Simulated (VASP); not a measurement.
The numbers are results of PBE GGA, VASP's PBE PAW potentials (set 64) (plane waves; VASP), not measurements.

VASP input:

File KPOINTS:
```
Regular mesh
0
gamma
 9 9 5
```

File POSCAR:
```
Tm
1
    1.8054000000    -3.1270450000     0.0000000000
    1.8054000000     3.1270450000     0.0000000000
    0.0000000000     0.0000000000     5.6610000000
Tm
2
Direct
  0.3585718642   0.7078954007   0.2500000000
  0.6666670000   0.3333330000   0.7500000000
```

### INCAR
```
ALGO = Normal
EDIFF = 1E-6
EDIFFG = -0.01
ENCUT = 400
GGA = PE
IBRION = 2
ISIF = 2
ISMEAR = 1
LASPH = T
LCHARG = F
LMAXMIX = 6
LREAL = F
LWAVE = F
NELM = 100
NSW = 40
PREC = Accurate
SIGMA = 0.1
SYSTEM = Tm
```

POTCAR, in this order: Tm_3 (PBE.64 set). Program: vasp_std.

Output of the run:

**OUTCAR**
```
 ion  position               nearest neighbor table
   1  0.359  0.708  0.250-   2 3.44   2 3.44   2 3.55   2 3.55   2 3.56   2 3.56
   2  0.667  0.333  0.750-   1 3.44   1 3.44   1 3.55   1 3.55   1 3.56   1 3.56
  LATTYP: Found a hexagonal cell.
 ALAT       =     3.6108004088
 C/A-ratio  =     1.5677964327
 Subroutine PRICEL returns:
 Original cell was already a primitive cell.
 Subroutine GETGRP returns: Found  4 space group operations
The static configuration has the point symmetry C_1 .
 The point group associated with its full space group is C_2h.
The dynamic configuration has the point symmetry C_1 .
 Subroutine INISYM returns: Found  4 space group operations
 Subroutine IBZKPT returns following result:
 Found    123 irreducible k-points:

 Following reciprocal coordinates:
            Coordinates               Weight
  0.000000  0.000000  0.000000      1.000000
  0.111111 -0.000000  0.000000      2.000000
 -0.000000  0.111111  0.000000      2.000000
 -0.111111  0.111111  0.000000      2.000000
  0.222222  0.000000  0.000000      2.000000
  0.000000  0.222222  0.000000      2.000000
 -0.222222  0.222222  0.000000      2.000000
...
```

OSZICAR:
```
       N       E                     dE             d eps       ncg     rms          rms(c)
DAV:   1     0.519077575427E+02    0.51908E+02   -0.75729E+03  3222   0.108E+03
DAV:   2    -0.513102258592E+01   -0.57039E+02   -0.56115E+02  3457   0.344E+02
DAV:   3    -0.881588193993E+01   -0.36849E+01   -0.34016E+01  5252   0.530E+01
DAV:   4    -0.891991264400E+01   -0.10403E+00   -0.99685E-01  5106   0.751E+00
DAV:   5    -0.892113802961E+01   -0.12254E-02   -0.12249E-02  4576   0.729E-01    0.229E+01
DAV:   6    -0.890768646036E+01    0.13452E-01   -0.38368E-02  5059   0.225E+00    0.136E+01
DAV:   7    -0.891628600975E+01   -0.85995E-02   -0.68051E-02  4900   0.293E+00    0.363E-01
DAV:   8    -0.891600323469E+01    0.28278E-03   -0.40227E-03  4168   0.562E-01    0.763E-02
DAV:   9    -0.891602716679E+01   -0.23932E-04   -0.28507E-04  5303   0.176E-01    0.322E-02
DAV:  10    -0.891601911632E+01    0.80505E-05   -0.36560E-05  4686   0.541E-02    0.426E-02
DAV:  11    -0.891601980486E+01   -0.68853E-06   -0.40624E-06  3853   0.192E-02
   1 F= -.89160198E+01 E0= -.89157815E+01  d E =-.891602E+01
       N       E                     dE             d eps       ncg     rms          rms(c)
DAV:   1    -0.891661881124E+01   -0.59969E-03   -0.23105E-01  4285   0.631E+00    0.668E-02
DAV:   2    -0.891875047937E+01   -0.21317E-02   -0.21548E-02  3491   0.137E+00    0.427E-02
DAV:   3    -0.891880267321E+01   -0.52194E-04   -0.58836E-04  5150   0.280E-01    0.347E-02
DAV:   4    -0.891879785215E+01    0.48211E-05   -0.27832E-05  4454   0.104E-01    0.153E-02
DAV:   5    -0.891879896112E+01   -0.11090E-05   -0.61213E-06  3910   0.410E-02    0.520E-03
DAV:   6    -0.891879856017E+01    0.40095E-06   -0.12912E-06  1949   0.261E-02
   2 F= -.89187986E+01 E0= -.89184717E+01  d E =-.277876E-02
       N       E                     dE             d eps       ncg     rms          rms(c)
DAV:   1    -0.890536476061E+01    0.13434E-01   -0.20837E+00  4312   0.189E+01    0.205E-01
DAV:   2    -0.892430460407E+01   -0.18940E-01   -0.19145E-01  3409   0.409E+00    0.127E-01
DAV:   3    -0.892477252681E+01   -0.46792E-03   -0.52870E-03  5203   0.841E-01    0.104E-01
DAV:   4    -0.892472977940E+01    0.42747E-04   -0.22446E-04  4562   0.297E-01    0.473E-02
DAV:   5    -0.892473952830E+01   -0.97489E-05   -0.58463E-05  5107   0.130E-01    0.154E-02
DAV:   6    -0.892473642433E+01    0.31040E-05   -0.12794E-05  4406   0.715E-02    0.331E-03
DAV:   7    -0.892473652111E+01   -0.96776E-07   -0.64534E-07  1924   0.115E-02
   3 F= -.89247365E+01 E0= -.89242631E+01  d E =-.871672E-02
       N       E                     dE             d eps       ncg     rms          rms(c)
DAV:   1    -0.885125176363E+01    0.73485E-01   -0.83687E+00  4394   0.377E+01    0.401E-01
DAV:   2    -0.892461649963E+01   -0.73365E-01   -0.74137E-01  3403   0.810E+00    0.251E-01
DAV:   3    -0.892641788985E+01   -0.18014E-02   -0.20463E-02  5163   0.164E+00    0.213E-01
DAV:   4    -0.892625949133E+01    0.15840E-03   -0.76085E-04  4804   0.533E-01    0.101E-01
DAV:   5    -0.892629007193E+01   -0.30581E-04   -0.24316E-04  5137   0.278E-01    0.291E-02
DAV:   6    -0.892628183380E+01    0.82381E-05   -0.36064E-05  4770   0.114E-01    0.775E-03
DAV:   7    -0.892628199468E+01   -0.16088E-06   -0.19885E-06  2919   0.132E-02
   4 F= -.89262820E+01 E0= -.89258102E+01  d E =-.102622E-01
       N       E                     dE             d eps       ncg     rms          rms(c)
DAV:   1    -0.891654565139E+01    0.97362E-02   -0.11566E+00  4283   0.141E+01    0.155E-01
DAV:   2    -0.892701751761E+01   -0.10472E-01   -0.10574E-01  3414   0.302E+00    0.986E-02
DAV:   3    -0.892727634817E+01   -0.25883E-03   -0.29215E-03  5130   0.616E-01    0.783E-02
DAV:   4    -0.892725409054E+01    0.22258E-04   -0.15054E-04  4405   0.244E-01    0.323E-02
DAV:   5    -0.892726009191E+01   -0.60014E-05   -0.26819E-05  5104   0.778E-02    0.112E-02
DAV:   6    -0.892725833247E+01    0.17594E-05   -0.73605E-06  3478   0.561E-02    0.198E-03
DAV:   7    -0.892725839576E+01   -0.63289E-07   -0.48240E-07  1839   0.107E-02
   5 F= -.89272584E+01 E0= -.89268235E+01  d E =-.112386E-01
```

OUTCAR:
```
------------------------ aborting loop because EDIFF is reached ----------------------------------------
  FORCE on cell =-STRESS in cart. coord.  units (eV):
  Direction    XX          YY          ZZ          XY          YZ          ZX
  --------------------------------------------------------------------------------------
  Total       -0.7895011     -0.7767614     -0.9705941      0.0001488      0.0000000      0.0000000
  in kB      -19.7893995    -19.4700701    -24.3286227      0.0037297      0.0000000      0.0000000
  external PRESSURE =     -21.1960308 kB  Pullay stress =       0.0000000 kB
  volume of cell :       63.92
      direct lattice vectors                 reciprocal lattice vectors
     1.805400000 -3.127045000  0.000000000     0.276946937 -0.159895364  0.000000000
     1.805400000  3.127045000  0.000000000     0.276946937  0.159895364  0.000000000
     0.000000000  0.000000000  5.661000000     0.000000000  0.000000000  0.176647235
 POSITION                                       TOTAL-FORCE (eV/Angst)
 -----------------------------------------------------------------------------------
      1.86572      1.06443      1.41525        -0.001394      0.007226      0.000000
      1.86508     -1.01443      4.24575         0.001394     -0.007226      0.000000
 -----------------------------------------------------------------------------------
    total drift:                               -0.000008      0.000013     -0.000000
  FREE ENERGIE OF THE ION-ELECTRON SYSTEM (eV)
  ---------------------------------------------------
  free  energy   TOTEN  =        -8.9272583958 eV

  energy  without entropy=       -8.9259537318  energy(sigma->0) =       -8.92682351

 reached required accuracy - stopping structural energy minimisation
```
(Selected blocks of OUTCAR.)

File CONTCAR:
```
Tm
   1.00000000000000
     1.8053999999999999   -3.1270449999999999    0.0000000000000000
     1.8053999999999999    3.1270449999999999    0.0000000000000000
     0.0000000000000000    0.0000000000000000    5.6609999999999996
  Tm
     2
Direct
     0.3465068644562577    0.6869017375887861    0.2500000000000000
     0.6787319997437409    0.3543266631112136    0.7500000000000000
```

The 4f electrons are frozen in the core of the lanthanide potential, so 4f levels, which can set the real gap, and their magnetism are missing.

The compound is Tm in the hcp structure. In the starting cell atoms are displaced from their ideal sites. This run relaxes the ions in a fixed cell. Symmetry was kept, so distortions that lower it aren't found.
